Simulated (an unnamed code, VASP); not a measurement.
# Ir (Ir(100) film of 5 layers): VASP beside the unnamed code, part 2 of 3

Wanted: the spread between two codes on one cell, functional and k mesh. The cell is taken from a series of runs on this material, whose earlier steps may have relaxed, scaled, displaced or heated it; both programs get it as it stands.

VASP 6.6.1 and the unnamed code.

So far: The starting structure; VASP: zone-centre phonons, PBE.

## Step 2: VASP: zone-centre phonons, PBE (continued)

Level of this step: PBE; plane waves and PAW (Ir) (VASP).

From OUTCAR (step 2):

```text
ion  position               nearest neighbor table
   1  0.000  0.000  0.141-   2 2.66   2 2.66   2 2.66   2 2.66
   2  0.500  0.500  0.188-   1 2.66   1 2.66   1 2.66   1 2.66   3 2.75   3 2.75   3 2.75   3 2.75

  LATTYP: Found a simple tetragonal cell.
 ALAT       =     2.7086245659
 C/A-ratio  =    14.4575222262

 Subroutine GETGRP returns: Found 16 space group operations
 (whereof  8 operations were pure point group operations)

The static configuration has the point symmetry C_4v.
 The point group associated with its full space group is D_4h.

 Found     10 irreducible k-points:

   k-points           NKPTS =     10   k-points in BZ     NKDIM =     10   number of bands    NBANDS=     28

   dimension x,y,z NGX =    20 NGY =   20 NGZ =  288
   dimension x,y,z NGXF=    40 NGYF=   40 NGZF=  576

   ENCUT  =  500.0 eV  36.75 Ry    6.06 a.u.   4.94  4.94 71.40*2*pi/ulx,y,z

   NELECT =      45.0000    total number of electrons

 k-points in reciprocal lattice and weights: Automatic mesh
   0.00000000  0.00000000  0.00000000       0.028
   0.16666667  0.00000000  0.00000000       0.111
   0.33333333  0.00000000  0.00000000       0.111
   0.50000000  0.00000000  0.00000000       0.056
   0.16666667  0.16666667  0.00000000       0.111
   0.33333333  0.16666667  0.00000000       0.222
   0.50000000  0.16666667  0.00000000       0.111
   0.33333333  0.33333333  0.00000000       0.111
   0.50000000  0.33333333  0.00000000       0.111
   0.50000000  0.50000000  0.00000000       0.028

 average (electrostatic) potential at core
       1 -59.9958       2 -60.7265       3 -60.5512       4 -60.7265       5 -59.9958

  Total        1.2857295      1.2857295     -1.0003062      0.0000000      0.0000000      0.0000000
  in kB        7.1700122      7.1700122     -5.5783177      0.0000000      0.0000000      0.0000000
  external PRESSURE =       2.9205689 kB  Pullay stress =       0.0000000 kB

  energy-cutoff  :      500.00
  volume of cell :      287.30
      direct lattice vectors                 reciprocal lattice vectors
     2.708624566  0.000000000  0.000000000     0.369191069  0.000000000  0.000000000
     0.000000000  2.708624566  0.000000000     0.000000000  0.369191069  0.000000000
     0.000000000  0.000000000 39.159999864     0.000000000  0.000000000  0.025536262

 POSITION                                       TOTAL-FORCE (eV/Angst)
 -----------------------------------------------------------------------------------
      0.00000      0.00000      5.52893         0.000000     -0.000000      0.148774
      1.35431      1.35431      7.37234         0.000000     -0.000000     -0.047449
      0.00000      0.00000      9.34000         0.000000      0.000000     -0.000000
      1.35431      1.35431     11.30766         0.000000     -0.000000      0.047449
      0.00000      0.00000     13.15107        -0.000000      0.000000     -0.148774
 -----------------------------------------------------------------------------------
    total drift:                                0.000000      0.000000      0.000017

 Eigenvectors and eigenvalues of the dynamical matrix
 ----------------------------------------------------

   1 f  =    5.960168 THz    37.448839 2PiTHz  198.809799 cm-1    24.649263 meV
             X         Y         Z           dx          dy          dz
      0.000000  0.000000  5.528925     0.000000   -0.000000    0.407949
      1.354312  1.354312  7.372338    -0.000000    0.000000   -0.577562
      0.000000  0.000000  9.340000     0.000000   -0.000000   -0.000000
      1.354312  1.354312 11.307662    -0.000000    0.000000    0.577562
      0.000000  0.000000 13.151075     0.000000   -0.000000   -0.407949

   2 f  =    5.522856 THz    34.701127 2PiTHz  184.222642 cm-1    22.840686 meV
             X         Y         Z           dx          dy          dz
      0.000000  0.000000  5.528925     0.000000   -0.000000    0.424728
      1.354312  1.354312  7.372338    -0.000000    0.000000   -0.540973
      0.000000  0.000000  9.340000     0.000000   -0.000000    0.232182
      1.354312  1.354312 11.307662    -0.000000    0.000000   -0.540973
      0.000000  0.000000 13.151075     0.000000   -0.000000    0.424728

   3 f  =    4.615698 THz    29.001284 2PiTHz  153.963103 cm-1    19.088983 meV
             X         Y         Z           dx          dy          dz
      0.000000  0.000000  5.528925     0.000000   -0.000000   -0.345762
      1.354312  1.354312  7.372338    -0.000000    0.000000   -0.086106
      0.000000  0.000000  9.340000     0.000000   -0.000000    0.863753
      1.354312  1.354312 11.307662    -0.000000    0.000000   -0.086106
      0.000000  0.000000 13.151075     0.000000   -0.000000   -0.345762

   4 f  =    4.533212 THz    28.483008 2PiTHz  151.211661 cm-1    18.747848 meV
             X         Y         Z           dx          dy          dz
      0.000000  0.000000  5.528925     0.311578   -0.103397    0.000000
      1.354312  1.354312  7.372338    -0.517889    0.171861    0.000000
      0.000000  0.000000  9.340000     0.412577   -0.136914   -0.000000
      1.354312  1.354312 11.307662    -0.517889    0.171861    0.000000
      0.000000  0.000000 13.151075     0.311578   -0.103397    0.000000

   5 f  =    4.533212 THz    28.483008 2PiTHz  151.211661 cm-1    18.747848 meV
             X         Y         Z           dx          dy          dz
      0.000000  0.000000  5.528925    -0.103397   -0.311578    0.000000
      1.354312  1.354312  7.372338     0.171861    0.517889    0.000000
      0.000000  0.000000  9.340000    -0.136914   -0.412577   -0.000000
      1.354312  1.354312 11.307662     0.171861    0.517889    0.000000
      0.000000  0.000000 13.151075    -0.103397   -0.311578    0.000000

   6 f  =    4.141301 THz    26.020564 2PiTHz  138.138943 cm-1    17.127038 meV
             X         Y         Z           dx          dy          dz
      0.000000  0.000000  5.528925     0.198295   -0.376305   -0.000000
      1.354312  1.354312  7.372338    -0.263333    0.499729   -0.000000
      0.000000  0.000000  9.340000    -0.000000   -0.000000    0.000000
      1.354312  1.354312 11.307662     0.263333   -0.499729   -0.000000
      0.000000  0.000000 13.151075    -0.198295    0.376305   -0.000000

   7 f  =    4.141301 THz    26.020564 2PiTHz  138.138943 cm-1    17.127038 meV
             X         Y         Z           dx          dy          dz
      0.000000  0.000000  5.528925    -0.376305   -0.198295   -0.000000
      1.354312  1.354312  7.372338     0.499729    0.263333   -0.000000
      0.000000  0.000000  9.340000     0.000000   -0.000000    0.000000
      1.354312  1.354312 11.307662    -0.499729   -0.263333   -0.000000
      0.000000  0.000000 13.151075     0.376305    0.198295   -0.000000

   8 f  =    3.033389 THz    19.059343 2PiTHz  101.182952 cm-1    12.545082 meV
             X         Y         Z           dx          dy          dz
      0.000000  0.000000  5.528925     0.414770   -0.142018   -0.000000
      1.354312  1.354312  7.372338    -0.045044    0.015423   -0.000000
      0.000000  0.000000  9.340000    -0.739552    0.253224   -0.000000
      1.354312  1.354312 11.307662    -0.045044    0.015423    0.000000
      0.000000  0.000000 13.151075     0.414770   -0.142018    0.000000

   9 f  =    3.033389 THz    19.059343 2PiTHz  101.182952 cm-1    12.545082 meV
             X         Y         Z           dx          dy          dz
      0.000000  0.000000  5.528925    -0.142018   -0.414770    0.000000
      1.354312  1.354312  7.372338     0.015423    0.045044    0.000000
      0.000000  0.000000  9.340000     0.253224    0.739552    0.000000
      1.354312  1.354312 11.307662     0.015423    0.045044   -0.000000
      0.000000  0.000000 13.151075    -0.142018   -0.414770   -0.000000

  10 f  =    2.682626 THz    16.855437 2PiTHz   89.482777 cm-1    11.094445 meV
             X         Y         Z           dx          dy          dz
      0.000000  0.000000  5.528925    -0.000000   -0.000000   -0.577562
      1.354312  1.354312  7.372338    -0.000000   -0.000000   -0.407949
      0.000000  0.000000  9.340000     0.000000    0.000000    0.000000
      1.354312  1.354312 11.307662     0.000000   -0.000000    0.407949
      0.000000  0.000000 13.151075    -0.000000    0.000000    0.577562

  11 f  =    1.622387 THz    10.193755 2PiTHz   54.116991 cm-1     6.709649 meV
             X         Y         Z           dx          dy          dz
      0.000000  0.000000  5.528925    -0.423943   -0.373290   -0.000000
      1.354312  1.354312  7.372338    -0.319237   -0.281095   -0.000000
      0.000000  0.000000  9.340000    -0.000000   -0.000000   -0.000000
      1.354312  1.354312 11.307662     0.319237    0.281095   -0.000000
      0.000000  0.000000 13.151075     0.423943    0.373290   -0.000000

  12 f  =    1.622387 THz    10.193755 2PiTHz   54.116991 cm-1     6.709649 meV
             X         Y         Z           dx          dy          dz
      0.000000  0.000000  5.528925     0.373290   -0.423943   -0.000000
      1.354312  1.354312  7.372338     0.281095   -0.319237   -0.000000
      0.000000  0.000000  9.340000     0.000000   -0.000000   -0.000000
      1.354312  1.354312 11.307662    -0.281095    0.319237   -0.000000
      0.000000  0.000000 13.151075    -0.373290    0.423943   -0.000000

  13 f/i=    0.000173 THz     0.001090 2PiTHz    0.005785 cm-1     0.000717 meV
             X         Y         Z           dx          dy          dz
      0.000000  0.000000  5.528925    -0.422104   -0.147827    0.000000
      1.354312  1.354312  7.372338    -0.422065   -0.147813    0.000000
      0.000000  0.000000  9.340000    -0.422052   -0.147808    0.000000
      1.354312  1.354312 11.307662    -0.422065   -0.147813    0.000000
      0.000000  0.000000 13.151075    -0.422104   -0.147827    0.000000

  14 f/i=    0.000173 THz     0.001090 2PiTHz    0.005785 cm-1     0.000717 meV
             X         Y         Z           dx          dy          dz
      0.000000  0.000000  5.528925     0.147827   -0.422104    0.000000
      1.354312  1.354312  7.372338     0.147813   -0.422065    0.000000
      0.000000  0.000000  9.340000     0.147808   -0.422052    0.000000
      1.354312  1.354312 11.307662     0.147813   -0.422065    0.000000
      0.000000  0.000000 13.151075     0.147827   -0.422104    0.000000

  15 f/i=    0.000761 THz     0.004779 2PiTHz    0.025372 cm-1     0.003146 meV
             X         Y         Z           dx          dy          dz
      0.000000  0.000000  5.528925    -0.000000   -0.000000   -0.447275
      1.354312  1.354312  7.372338    -0.000000   -0.000000   -0.447140
      0.000000  0.000000  9.340000    -0.000000   -0.000000   -0.447239
      1.354312  1.354312 11.307662    -0.000000   -0.000000   -0.447140
      0.000000  0.000000 13.151075    -0.000000   -0.000000   -0.447275

 ELASTIC MODULI CONTR FROM IONIC RELAXATION (kBar)
 Direction    XX          YY          ZZ          XY          YZ          ZX
 --------------------------------------------------------------------------------
 XX        -177.1184   -177.1184   -463.7679      0.0000     -0.0000     -0.0000
 YY        -177.1184   -177.1184   -463.7679      0.0000     -0.0000     -0.0000
 ZZ        -463.7679   -463.7679  -1255.2399      0.0000      0.0000     -0.0000
 XY           0.0000      0.0000      0.0000      0.0000      0.0000      0.0000
 YZ          -0.0000     -0.0000      0.0000      0.0000   -321.3923      0.0000
 ZX          -0.0000     -0.0000     -0.0000      0.0000      0.0000   -483.0157
 --------------------------------------------------------------------------------
```

This run has no spin polarisation. Its electron count is odd, so without a moment it is a metal by construction.

(Continued in part 3 of 3.)

[Lines on the potential files, build, host, timing and source positions are cut from VASP's logs without a mark.]

[Logs are printed without paths, hosts, clocks, repeated set-up lines and the standing remarks that a program may print on its own settings, such as how far it seeks lower states.]

[Hosts, paths, dates, database ids (printed as entryN), source tags and the programs' standing remarks are cut or masked in the printed files.]

[VASP runs that did not converge can be left out without a line of their own.]
